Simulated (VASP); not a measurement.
# GaF (F-43m) in VASP: a series of runs

Runs on GaF. Level: PBE. Tasks: relaxation of cell and atoms, single point.

Everything below comes from runs of VASP 6.6.1. Logs are shortened: lines on timing, memory, paths and dates and some standing lists are left out, and cuts for length are marked.

## 1. The cell of the first run

It takes space group F-43m (No. 216, cubic). The conventional cell has a = 5.154 Å, b = 5.154 Å, c = 5.154 Å, α = 90.00°, β = 90.00°, γ = 90.00°. Ga (site symmetry -43m) has 4 F at 2.23 Å as nearest neighbours. F (site symmetry -43m) has 4 Ga at 2.23 Å as nearest neighbours.

The cell was built by a generator and needn't be a form met in nature.

## 2. Relaxation of cell and atoms, PBE (species swapped into the ZnTe type (F-43m, No. 216))

File INCAR:

```
SYSTEM = GaF
PREC     = Accurate       ! precision mode
ENCUT    = 600            ! plane-wave cutoff, eV
EDIFF    = 1E-6           ! SCF threshold, eV
ISMEAR   = 0              ! smearing method
SIGMA    = 0.1            ! smearing width, eV
LREAL    = .False.        ! projectors in reciprocal space
LASPH    = .True.         ! aspherical terms in the spheres
NELM     = 60             ! most SCF steps
ALGO     = Fast           ! electronic algorithm
ISIF     = 3              ! what is computed and relaxed
LWAVE    = .False.        ! write WAVECAR
LCHARG   = .False.        ! write CHGCAR
GGA      = PE             ! functional
IBRION   = 2              ! ionic algorithm
NSW      = 90             ! ionic steps
EDIFFG   = -0.04          ! ionic threshold
```

File KPOINTS:

```
Automatic mesh
0
Gamma
  6 6 6
  0 0 0
```

File POSCAR:

```
GaF
1.0
    0.0000000000      2.5769602800      2.5769602800
    2.5769602800      0.0000000000      2.5769602800
    2.5769602800      2.5769602800      0.0000000000
Ga F
1 1
Direct
    0.2500000000      0.2500000000      0.2500000000
    0.0000000000      0.0000000000      0.0000000000
```

Potentials or basis: VASP PAW PBE potentials, release 64 (Ga_d, F).

On the command line:

```
$ cat potpaw_PBE.64/Ga_d/POTCAR potpaw_PBE.64/F/POTCAR > POTCAR
$ mpirun -np 1 vasp_std > vasp.out
```

OUTCAR:

```text
SYSTEM = GaF
   PREC = Accurate
   ENCUT = 600
   EDIFF = 1E-6
   ISMEAR = 0
   LREAL = .False.
   LASPH = .True.
   NELM = 60
   ISIF = 3
   GGA = PE
   IBRION = 2
   NSW = 90
   EDIFFG = -0.04

 ion  position               nearest neighbor table
   1  0.250  0.250  0.250-   2 2.23   2 2.23   2 2.23   2 2.23
   2  0.000  0.000  0.000-   1 2.23   1 2.23   1 2.23   1 2.23

  LATTYP: Found a face centered cubic cell.
 ALAT       =     5.1539205600

  Lattice vectors:

 A1 = (   0.0000000000,   2.5769602800,   2.5769602800)
 A2 = (   2.5769602800,   0.0000000000,   2.5769602800)
 A3 = (   2.5769602800,   2.5769602800,   0.0000000000)

Analysis of symmetry for initial positions (statically):
=====================================================================
 Subroutine PRICEL returns:
 Original cell was already a primitive cell.

 Routine SETGRP: Setting up the symmetry group for a
 face centered cubic supercell.

 Subroutine GETGRP returns: Found 24 space group operations
 (whereof 24 operations were pure point group operations)
 out of a pool of 48 trial point group operations.

The static configuration has the point symmetry T_d .

Analysis of symmetry for dynamics (positions and initial velocities):
=====================================================================
 Subroutine PRICEL returns:
 Original cell was already a primitive cell.

 Routine SETGRP: Setting up the symmetry group for a
 face centered cubic supercell.

 Subroutine GETGRP returns: Found 24 space group operations
 (whereof 24 operations were pure point group operations)
 out of a pool of 48 trial point group operations.

The dynamic configuration has the point symmetry T_d .

 Subroutine INISYM returns: Found 24 space group operations
 (whereof 24 operations are pure point group operations),
 and found     1 'primitive' translations

----------------------------------------------------------------------------------------

                                     Primitive cell

  volume of cell :      34.2258

  direct lattice vectors                    reciprocal lattice vectors
     0.000000000  2.576960280  2.576960280    -0.194027050  0.194027050  0.194027050
     2.576960280  0.000000000  2.576960280     0.194027050 -0.194027050  0.194027050
     2.576960280  2.576960280  0.000000000     0.194027050  0.194027050 -0.194027050

  length of vectors
     3.644372178  3.644372178  3.644372178     0.336064708  0.336064708  0.336064708

  position of ions in fractional coordinates (direct lattice)
     0.250000000  0.250000000  0.250000000
     0.000000000  0.000000000  0.000000000

  ion indices of the primitive-cell ions
   primitive index   ion index
                 1           1
                 2           2

----------------------------------------------------------------------------------------

 KPOINTS: Automatic mesh

Automatic generation of k-mesh.
 Grid dimensions read from file:
 generate k-points for:    6    6    6

 Generating k-lattice:

  Cartesian coordinates                     Fractional coordinates (reciprocal lattice)
    -0.032337842  0.032337842  0.032337842     0.166666667  0.000000000  0.000000000
     0.032337842 -0.032337842  0.032337842     0.000000000  0.166666667  0.000000000
     0.032337842  0.032337842 -0.032337842     0.000000000  0.000000000  0.166666667

  Length of vectors
     0.056010785  0.056010785  0.056010785

  Shift w.r.t. Gamma in fractional coordinates (k-lattice)
     0.000000000  0.000000000  0.000000000

 Subroutine IBZKPT returns following result:
 ===========================================

 Found     16 irreducible k-points:

 Following reciprocal coordinates:
            Coordinates               Weight
  0.000000  0.000000  0.000000      1.000000
  0.166667  0.000000  0.000000      8.000000
  0.333333  0.000000  0.000000      8.000000
  0.500000  0.000000  0.000000      4.000000
  0.166667  0.166667  0.000000      6.000000
  0.333333  0.166667  0.000000     24.000000
[... 8 lines left out ...]
 -0.333333  0.333333  0.166667     24.000000
 -0.333333  0.500000  0.166667     12.000000
   k-points           NKPTS =     16   k-points in BZ     NKDIM =     16   number of bands    NBANDS=     14
   number of dos      NEDOS =    301   number of ions     NIONS =      2
   total plane-waves  NPLWV =  27000
   dimension x,y,z NGX =    30 NGY =   30 NGZ =   30
   dimension x,y,z NGXF=    60 NGYF=   60 NGZF=   60
   ions per type =               1   1
   NGX,Y,Z   is equivalent  to a cutoff of  13.69, 13.69, 13.69 a.u.
   NGXF,Y,Z  is equivalent  to a cutoff of  27.37, 27.37, 27.37 a.u.
 SYSTEM =  GaF
   PREC   = accura    normal or accurate (medium, high low for compatibility)
   ISTART =      0    job   : 0-new  1-cont  2-samecut
   ICHARG =      2    charge: 1-file 2-atom 10-const
   ISPIN  =      1    spin polarized calculation?
   LNONCOLLINEAR =      F non collinear calculations
   LSORBIT =      F    spin-orbit coupling
   LASPH  =      T    aspherical Exc in radial PAW
   ENCUT  =  600.0 eV  44.10 Ry    6.64 a.u.   7.28  7.28  7.28*2*pi/ulx,y,z
   NELM   =     60;   NELMIN=  2; NELMDL= -5     # of ELM steps
   EDIFF  = 0.1E-05   stopping-criterion for ELM
   LREAL  =      F    real-space projection
   EDIFFG = -.4E-01   stopping-criterion for IOM
   NSW    =     90    number of steps for IOM
   IBRION =      2    ionic relax: 0-MD 1-quasi-New 2-CG
   NFREE  =      1    steps in history (QN), initial steepest desc. (CG)
   ISIF   =      3    stress and relaxation
   ISYM   =      2    0-nonsym 1-usesym 2-fastsym
   POTIM  = 0.5000    time-step for ionic-motion
   TEBEG  =    0.0;   TEEND  =   0.0 temperature during run
   PSTRESS=    0.0 pullay stress
   NELECT =      20.0000    total number of electrons
   NUPDOWN=      -1.0000    fix difference up-down
   EMIN   =  10.00;   EMAX   =-10.00  energy-range for DOS
   EFERMI =   0.00;   METHOD = LEGACY
   ISMEAR =     0;   SIGMA  =   0.10  broadening in eV -4-tet -1-fermi 0-gaus
   EFERMI_NEDOS =   21; number of points for ismear=-14 and -15
   IALGO  =     68    algorithm
   IMIX   =      4    mixing-type and parameters
     AMIX     =   0.40;   BMIX     =  1.00
     AMIX_MAG =   1.60;   BMIX_MAG =  1.00
  volume/ion in A,a.u.               =      17.11       115.48
  Fermi-wavevector in a.u.,A,eV,Ry     =   1.368675  2.586421 25.487415  1.873272
  Thomas-Fermi vector in A             =   2.494618
   LORBIT       =      0    0 simple, 1 ext, 2 COOP (PROOUT), +10 PAW based schemes
   GGA     = PE    functional components
   LHFCALC =     F    Hartree Fock is set to
   AEXX    =    0.0000 exact exchange contribution
   IVDW    =     0    specifies the selected vdW correction
   LEPSILON=     F    determine dielectric tensor
   LRPA    =     F    only Hartree local field effects (RPA)
 conjugate gradient relaxation of ions
 non-spin polarized calculation
 RMM-DIIS sequential band-by-band and
 Gauss-broadening in eV      SIGMA  =   0.10
  energy-cutoff  :      600.00
  volume of cell :       34.23
 maximum number of plane-waves:      1158
 NGX is ok and might be reduce to    30
   NGX = 15   NGY = 15   NGZ = 15

--------------------------------------- Ionic step        1  -------------------------------------------

 number of electron      19.9999992 magnetization

 Free energy of the ion-electron system (eV)
  ---------------------------------------------------
  ext. energy  EPLUGINS =         0.00000000
  ---------------------------------------------------
  free energy    TOTEN  =        -7.11538852 eV

  energy without entropy =       -7.11538852  energy(sigma->0) =       -7.11538852

------------------------ aborting loop because EDIFF is reached ----------------------------------------

  FORCE on cell =-STRESS in cart. coord.  units (eV):
  Direction    XX          YY          ZZ          XY          YZ          ZX
  --------------------------------------------------------------------------------------
  -------------------------------------------------------------------------------------
  Total        3.0972555      3.0972555      3.0972555      0.0000000      0.0000000      0.0000000
  in kB      144.9887980    144.9887980    144.9887980      0.0000000      0.0000000      0.0000000
  external PRESSURE =     144.9887980 kB  Pullay stress =       0.0000000 kB

 VOLUME and BASIS-vectors are now :
 -----------------------------------------------------------------------------
  energy-cutoff  :      600.00
  volume of cell :       34.23
      direct lattice vectors                 reciprocal lattice vectors
     0.000000000  2.576960280  2.576960280    -0.194027050  0.194027050  0.194027050
     2.576960280  0.000000000  2.576960280     0.194027050 -0.194027050  0.194027050
     2.576960280  2.576960280  0.000000000     0.194027050  0.194027050 -0.194027050
[... 73 lines left out ...]
 POSITION                                       TOTAL-FORCE (eV/Angst)
 -----------------------------------------------------------------------------------
      1.43858      1.43858      1.43858         0.000000      0.000000      0.000000
      0.00000      0.00000      0.00000        -0.000000     -0.000000     -0.000000
 -----------------------------------------------------------------------------------
    total drift:                                0.000000      0.000000      0.000000

  FREE ENERGIE OF THE ION-ELECTRON SYSTEM (eV)
  ---------------------------------------------------
  free  energy   TOTEN  =        -7.5192964099 eV

  energy  without entropy=       -7.5192964099  energy(sigma->0) =       -7.51929641

--------------------------------------- Ionic step        4  -------------------------------------------

 number of electron      19.9999999 magnetization

 Free energy of the ion-electron system (eV)
  ---------------------------------------------------
  ext. energy  EPLUGINS =         0.00000000
  ---------------------------------------------------
  free energy    TOTEN  =        -7.52678792 eV

  energy without entropy =       -7.52678792  energy(sigma->0) =       -7.52678792

 E-fermi :   0.5334     XC(G=0):  -8.0070

 val. band max:        0.0103079092   @ k =  -0.3333   0.5000   0.1667
 cond. band min:       2.2541766452   @ k =   0.5000   0.5000   0.0000
 fundamental gap:      2.2438687361
 Fermi energy:         0.5334051233

 k-point     1 :       0.0000    0.0000    0.0000
  band No.  band energies     occupation
      1     -21.8374      2.00000
      2     -13.4405      2.00000
      3     -13.4404      2.00000
      4     -13.4404      2.00000
      5     -13.4177      2.00000
      6     -13.4177      2.00000
      7      -3.9494      2.00000
      8      -3.2835      2.00000
      9      -3.2835      2.00000
     10      -3.2835      2.00000
     11       6.5521      0.00000
     12       6.5521      0.00000
     13       6.5521      0.00000
     14       9.9890      0.00000

 k-point     2 :       0.1667    0.0000    0.0000
  band No.  band energies     occupation
      1     -21.8268      2.00000
      2     -13.4371      2.00000
      3     -13.4371      2.00000
      4     -13.4306      2.00000
      5     -13.4174      2.00000
      6     -13.4174      2.00000
      7      -4.4993      2.00000
      8      -3.3211      2.00000
      9      -3.3211      2.00000
     10      -2.5285      2.00000
[... 262 lines left out ...]
 POSITION                                       TOTAL-FORCE (eV/Angst)
 -----------------------------------------------------------------------------------
      1.41976      1.41976      1.41976        -0.000000     -0.000000     -0.000000
      0.00000      0.00000      0.00000         0.000000      0.000000      0.000000
 -----------------------------------------------------------------------------------
    total drift:                                0.000000      0.000000      0.000000

  FREE ENERGIE OF THE ION-ELECTRON SYSTEM (eV)
  ---------------------------------------------------
  free  energy   TOTEN  =        -7.5267879220 eV

  energy  without entropy=       -7.5267879220  energy(sigma->0) =       -7.52678792

 reached required accuracy - stopping structural energy minimisation
```

It took 27 s on 1 thread of Intel Xeon 6975P-C (Granite Rapids), shared host; peak memory 0.17 GiB.

What came out:

* Free energy: -7.5268 eV
* Relaxed volume: 22.89 Å³/atom
* Relaxed cell: a = 4.016 Å, b = 4.016 Å, c = 4.016 Å, α = 60.00°, β = 60.00°, γ = 60.00°
* Space group after relaxing (to 0.05 Å): F-43m (No. 216)
* Energy gained by relaxing: 205.7 meV/atom
* Ionic steps: 4
* Pressure after relaxing: -0.1 GPa
* Band gap on the k mesh: 2.24 eV, indirect (least direct gap 2.25 eV)

The path:
```
step  energy change (eV)  largest force (eV/Å)  pressure (GPa)  volume (Å³)
   1              0.0000                0.0000           14.50        34.23
   2             -0.3881                0.0000            2.43        42.48
   3             -0.4039                0.0000           -1.16        47.63
   4             -0.4114                0.0000           -0.06        45.79
```

Final structure:
```cif
data_structure
_symmetry_space_group_name_H-M 'P 1'
_symmetry_Int_Tables_number 1
_cell_length_a 4.0157
_cell_length_b 4.0157
_cell_length_c 4.0157
_cell_angle_alpha 60.000
_cell_angle_beta 60.000
_cell_angle_gamma 60.000
_cell_volume 45.79
loop_
_atom_site_label
_atom_site_type_symbol
_atom_site_fract_x
_atom_site_fract_y
_atom_site_fract_z
_atom_site_occupancy
Ga1 Ga 0.25000 0.25000 0.25000 1
F1 F 0.00000 0.00000 0.00000 1
```

Caveat: the volume moved by over 15 % at a fixed basis, so the end points are rough.

## 3. Single point, PBE (species swapped into the ZnTe type (F-43m, No. 216))

File INCAR:

```
SYSTEM = GaF
  ALGO = Fast
  EDIFF = 1E-6
  ENCUT = 520
  GGA = PE
  ISIF = 2
  ISMEAR = 0
  LASPH = .TRUE.
  LCHARG = .FALSE.
  LREAL = .FALSE.
  LWAVE = .FALSE.
  NBANDS = 17
  NELM = 60
  PREC = Accurate
  SIGMA = 0.1
```

File KPOINTS:

```
k-points
0
G
  6 6 6
  0 0 0
```

POSCAR is that of step 2.

Potentials or basis: VASP PAW PBE potentials, release 64 (Ga_d, F).

On the command line:

```
$ cat potpaw_PBE.64/Ga_d/POTCAR potpaw_PBE.64/F/POTCAR > POTCAR
$ mpirun -np 1 vasp_std > vasp.out
```

It took 7.2 s on 1 thread of Intel Xeon 6975P-C (Granite Rapids), shared host; peak memory 0.15 GiB.

Results (log left out):

| Item | Value |
| --- | --- |
| Free energy | -7.1133 eV |
| Pressure | 14.6 GPa |
| Band gap on the k mesh | 0.78 eV, direct |

Levels at points of the mesh, in eV from the valence-band top:
```tsv
k point	band 8	band 9	band 10	band 11	band 12	band 13
(0.00, 0.00, 0.00)	-5.58	-5.58	-5.38	6.67	6.67	6.67
(0.50, 0.00, 0.00)	-5.82	-5.82	-1.63	1.69	6.54	6.54
(0.50, 0.50, 0.00)	-6.25	-6.25	0.00	0.78	6.26	6.26
```

A k mesh can miss the band edges.
